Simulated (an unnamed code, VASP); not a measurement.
# Cross-check of MoS2 between VASP and the unnamed code, part 2 of 2

Aim: how closely do two programs agree when they are given the same cell, functional and k mesh?  The structure shown is the end of the VASP relaxation below.

VASP 6.6.1 and the unnamed code.

So far: Set-up; VASP: relaxation, PBE; the unnamed code: single point, PBE; Side by side.

**5. VASP: band structure, PBE**

Level of this step: PBE, no spin polarisation; plane waves and PAW (Mo_sv_GW, S_GW) (VASP).

The same path points are solved in both programs, so levels can be compared one by one.

Contents of INCAR:

```
SYSTEM = MoS2
PREC = Accurate
ENCUT = 370
EDIFF = 1E-08
NELM = 100
ISMEAR = 0
SIGMA = 0.01
LREAL = .FALSE.
ALGO = Normal
GGA = PE
NBANDS = 19
LASPH = .TRUE.
LORBIT = 11
LWAVE = .TRUE.
LCHARG = .FALSE.
KPAR = 8
```

Contents of POSCAR:

```
MoS2
1.0
    3.4681845800      0.0000000000      0.0000000000
   -1.7340922900      3.0035359513      0.0000000000
    0.0000000000      0.0000000000     11.0000000000
Mo S
1 2
Direct
    0.3333333333      0.6666666667      0.5000000000
    0.6666666667      0.3333333333      0.6347811487
    0.6666666667      0.3333333333      0.3652188513
```

Contents of KPOINTS:

```
Automatic mesh
0
Gamma
9 9 1
0 0 0
```

Contents of KPOINTS_OPT:

```
Line mode
12
Line-mode
Reciprocal
  0.00000000   0.00000000   0.00000000 GAMMA
  0.50000000   0.00000000   0.00000000 M

  0.50000000   0.00000000   0.00000000 M
  0.33333333   0.33333333   0.00000000 K

  0.33333333   0.33333333   0.00000000 K
  0.00000000   0.00000000   0.00000000 GAMMA

  0.00000000   0.00000000   0.00000000 GAMMA
  0.00000000   0.00000000   0.50000000 A

  0.00000000   0.00000000   0.50000000 A
  0.50000000   0.00000000   0.50000000 L

  0.50000000   0.00000000   0.50000000 L
  0.33333333   0.33333333   0.50000000 H

  0.33333333   0.33333333   0.50000000 H
  0.00000000   0.00000000   0.50000000 A

  0.50000000   0.00000000   0.50000000 L
  0.50000000   0.00000000   0.00000000 M

  0.33333333   0.33333333   0.00000000 K
  0.33333333   0.33333333   0.50000000 H
```

Potentials, in the order of the species: Mo_sv_GW and S_GW (PBE family, release 64).

Started as:

```sh
$ mpirun -np 8 vasp_std
```

Numbers of over 12 decimals in the logs are rounded to 6 here.

Log:

```text
[banner, memory and clock lines left out]
running    8 mpi-ranks, on    1 nodes
[...]
[... a notice as in an earlier step ...]

 LDA part: xc-table for (Slater+PW92), standard interpolation
 POSCAR, INCAR and KPOINTS ok, starting setup
[...]
entering main loop
       N       E                     dE             d eps       ncg     rms          rms(c)
DAV:   1     0.167116703765E+03    0.16712E+03   -0.11831E+04   552   0.913E+02
DAV:   2    -0.997459241738E+01   -0.17709E+03   -0.17415E+03   656   0.356E+02
DAV:   3    -0.258315367104E+02   -0.15857E+02   -0.15748E+02   696   0.966E+01
DAV:   4    -0.265804950392E+02   -0.74896E+00   -0.74642E+00   872   0.227E+01
[...]
DAV:  18    -0.220037166277E+02   -0.42694E-06   -0.10249E-07   628   0.182E-03    0.224E-04
DAV:  19    -0.220037166119E+02    0.15859E-07   -0.12635E-08   505   0.644E-04    0.125E-04
DAV:  20    -0.220037166214E+02   -0.95279E-08   -0.25886E-09   359   0.377E-04
   1 F= -.22003717E+02 E0= -.22003717E+02  d E =-.429461E-08
 Start KPOINTS_OPT (optional k-point list driver)
k-point batch [1-12\108]
       N       E                     dE             ncg
DAV:   1    -0.255350005334E+04   -0.69639E+04      544
DAV:   2    -0.479284037641E+04   -0.22393E+04      672
DAV:   3    -0.500838519588E+04   -0.21554E+03      664
DAV:   4    -0.501839731374E+04   -0.10012E+02      800
[...]
DAV:   8    -0.501852231052E+04   -0.18737E-05      744
DAV:   9    -0.501852231062E+04   -0.98591E-07      690
DAV:  10    -0.501852231062E+04   -0.70977E-08      560
[...]
k-point batch [97-108\108]
       N       E                     dE             ncg
DAV:   1    -0.296331403691E+04   -0.13133E+05      560
DAV:   2    -0.488722392136E+04   -0.19239E+04      692
DAV:   3    -0.505220301786E+04   -0.16498E+03      672
DAV:   4    -0.506017922265E+04   -0.79762E+01      832
[...]
DAV:   8    -0.506022556589E+04   -0.76263E-06      752
DAV:   9    -0.506022556592E+04   -0.29760E-07      584
DAV:  10    -0.506022556592E+04   -0.15971E-08      576
 writing wavefunctions
```

From OUTCAR (step 5):

```text
  Total       -6.8021716     -6.8021716     -0.0108576      0.0000000      0.0000000      0.0000000
  in kB      -95.1109338    -95.1109338     -0.1518158      0.0000000      0.0000000      0.0000000
  external PRESSURE =     -63.4578944 kB  Pullay stress =       0.0000000 kB

 POSITION                                       TOTAL-FORCE (eV/Angst)
 -----------------------------------------------------------------------------------
     -0.00000      2.00236      5.50000         0.000000      0.000000      0.000000
      1.73409      1.00118      6.98259        -0.000000      0.000000      0.022398
      1.73409      1.00118      4.01741         0.000000      0.000000     -0.022398
 -----------------------------------------------------------------------------------
    total drift:                                0.000000     -0.000000     -0.000000

  FREE ENERGIE OF THE ION-ELECTRON SYSTEM (eV)
  ---------------------------------------------------
  free  energy   TOTEN  =       -22.0037166214 eV

  energy  without entropy=      -22.0037166171  energy(sigma->0) =      -22.00371662

[... 3 further parts left out ...]
[key lines of the parts left out:]
E-fermi :   0.6429
```

**6. The unnamed code: band structure, PBE**

The same cell, functional, mesh and smearing now go to the unnamed code, which takes its cutoff from its data sets.

Contents of input.yaml:

```yaml
crystal:
  lattice:
    - [3.46818458, 0.0, 0.0]
    - [-1.73409229, 3.0035359513, 0.0]
    - [0.0, 0.0, 11.0]
  atoms:
    - { symbol: Mo, position: [0.3333333333, 0.6666666667, 0.5] }
    - { symbol: S, position: [0.6666666667, 0.3333333333, 0.6347811487] }
    - { symbol: S, position: [0.6666666667, 0.3333333333, 0.3652188513] }
hamiltonian:
  xc: pbe
  pseudopotentials: { kind: paw }
kpoints:
  mp_grid: { grid: [9, 9, 1] }
  band_path:
    path:
      - [0.0, 0.0, 0.0]
      - [0.13636, 0.0, 0.0]
      - [0.31818, 0.0, 0.0]
      - [0.5, 0.0, 0.0]
      - [0.4697, 0.06061, 0.0]
      - [0.40909, 0.18182, 0.0]
      - [0.34848, 0.30303, 0.0]
      - [0.33333, 0.33333, 0.0]
      - [0.30303, 0.30303, 0.0]
      - [0.18182, 0.18182, 0.0]
      - [0.06061, 0.06061, 0.0]
      - [0.0, 0.0, 0.0]
      - [0.0, 0.0, 0.18182]
      - [0.0, 0.0, 0.36364]
      - [0.0, 0.0, 0.5]
      - [0.13636, 0.0, 0.5]
      - [0.31818, 0.0, 0.5]
      - [0.5, 0.0, 0.5]
      - [0.4697, 0.06061, 0.5]
      - [0.40909, 0.18182, 0.5]
      - [0.34848, 0.30303, 0.5]
      - [0.30303, 0.30303, 0.5]
      - [0.18182, 0.18182, 0.5]
      - [0.06061, 0.06061, 0.5]
      - [0.5, 0.0, 0.5]
      - [0.5, 0.0, 0.31818]
      - [0.5, 0.0, 0.13636]
      - [0.5, 0.0, 0.0]
      - [0.33333, 0.33333, 0.13636]
      - [0.33333, 0.33333, 0.31818]
      - [0.33333, 0.33333, 0.5]
    npoints: 1
scf:
  occupations: { method: gaussian, width: 0.01 }
  n_extra_bands: 7
output:
  forces: true
  eigenvalues: true
  write_density: true
  write_potential: true
  elf: true
  volumetric_format: npy
```

Started as:

```sh
$ dft run input.yaml --threads 2 --pin off --max-ram 4608MiB --backend cpu --events-out ev --progress --plain --runs-dir out
```

Log:

```text
[...]
Crystal: 3 atoms, lattice volume = 114.585 Å³
Basis set: ecut = 420 eV, 2239 PW (Γ), exchange–correlation on 48×48×150 points (8 copies of the dense FFT grid, shifted against one another)
Bands: 20, of which v1, the nominal top of the filled ones, is band 13 counted from 1 (12 counted from 0)
Symmetry: 12 space group operations
[...]
k-points: 12 of 81 (time reversal used)
[...]
--- Band table (eV; the first three rows and the last of 12) ---
  k-point 0: bands = [... 9 lower, -0.3344, -0.3344, 0.6903, 2.2165, 3.7639, 3.7639, 4.1738, 4.1738, ... 3 higher]
  k-point 1: bands = [... 9 lower, -0.6959, -0.5304, 0.8778, 1.9904, 3.6372, 3.9811, 4.0029, 4.0183, ... 3 higher]
  k-point 2: bands = [... 9 lower, -0.9446, -0.9210, 0.8487, 1.3937, 3.6205, 3.7871, 3.8158, 4.5619, ... 3 higher]
  k-point 11: bands = [... 9 lower, -1.8660, -0.8204, 0.0934, 1.2955, 2.2827, 4.3076, 4.8603, 5.2357, ... 3 higher]
[key lines of the parts left out:]
SCF converged after 7 iterations
Free energy (F): -6762.212370 eV
Fermi energy:    2.249070 eV
```

It took 6.1 s on 2 threads of Arm Neoverse N1, shared host; peak memory 0.31 GiB; 11 s of CPU time.

**7. Side by side**

What differs besides the data sets and the points named for the pairs above, as far as they apply: the cutoff is 420 eV in the unnamed code and 370 eV in VASP. Total energies have different zeros and are not compared.

Compared:

```csv
quantity,unnamed code,VASP,difference
gap over the path points (eV),0.061,0.060,+0.001
```

Levels at points of the path, from each program's valence-band top (eV; 4 filled, then empty):

```csv
k (reciprocal lattice),unnamed code,VASP
0.000 0.000 0.000,-2.56 -2.56 -1.53 -0.01 1.54 1.54 1.95,-2.56 -2.56 -1.53 -0.01 1.54 1.54 1.95
0.136 0.000 0.000,-3.05 -2.84 -1.31 -0.34 1.40 1.70 1.70,-3.06 -2.84 -1.31 -0.35 1.40 1.70 1.70
0.318 0.000 0.000,-3.50 -2.74 -1.59 -1.24 1.07 1.44 2.10,-3.51 -2.74 -1.59 -1.24 1.07 1.43 2.10
0.500 0.000 0.000,-3.79 -2.28 -1.79 -1.07 0.77 1.06 2.72,-3.79 -2.29 -1.79 -1.07 0.77 1.06 2.72
0.470 0.061 0.000,-3.71 -2.39 -1.80 -1.11 0.73 1.15 2.71,-3.71 -2.39 -1.80 -1.11 0.73 1.15 2.70
0.409 0.182 0.000,-3.35 -3.15 -1.91 -1.13 0.46 1.64 2.60,-3.35 -3.15 -1.91 -1.13 0.46 1.64 2.60
0.348 0.303 0.000,-4.03 -3.06 -2.11 -0.95 0.09 2.06 2.63,-4.03 -3.06 -2.11 -0.95 0.09 2.06 2.63
0.333 0.333 0.000,-4.09 -3.04 -2.13 -0.93 0.06 2.09 2.64,-4.09 -3.04 -2.13 -0.93 0.06 2.08 2.64
0.303 0.303 0.000,-3.93 -3.10 -2.07 -1.01 0.18 2.00 2.57,-3.93 -3.10 -2.07 -1.01 0.18 1.99 2.57
0.182 0.182 0.000,-3.43 -2.99 -1.42 -1.30 1.07 1.46 1.68,-3.43 -2.99 -1.42 -1.30 1.07 1.46 1.68
```

At this near-relaxed geometry the largest component of a force difference is 16 meV/Å. Among the levels compared (up to four filled and three empty ones at each point), filled levels agree within 2 meV and empty ones within 2 meV.

**8. Summary of results**

```
difference in gap on the k mesh (single point, PBE)          : -0.0097 eV
difference in gap over the path points (band structure, PBE) : 5.0e-4 eV
r.m.s. force difference (band structure, PBE)                : 7.6 meV/Å
```

What this shows: The r.m.s. force difference is 7.6 meV/Å (band structure, PBE), within the 12 meV/Å picked in this series as the mark of a large difference. How closely two codes agree says nothing of how well the functional describes the real material.

[Lines on the potential files, build, host, timing and source positions are cut from VASP's logs without a mark.]

[Logs are printed without paths, hosts, clocks, repeated set-up lines and the standing remarks that a program may print on its own settings, such as how far it seeks lower states.]

[Hosts, paths, dates, database ids (printed as entryN), source tags and the programs' standing remarks are cut or masked in the printed files.]
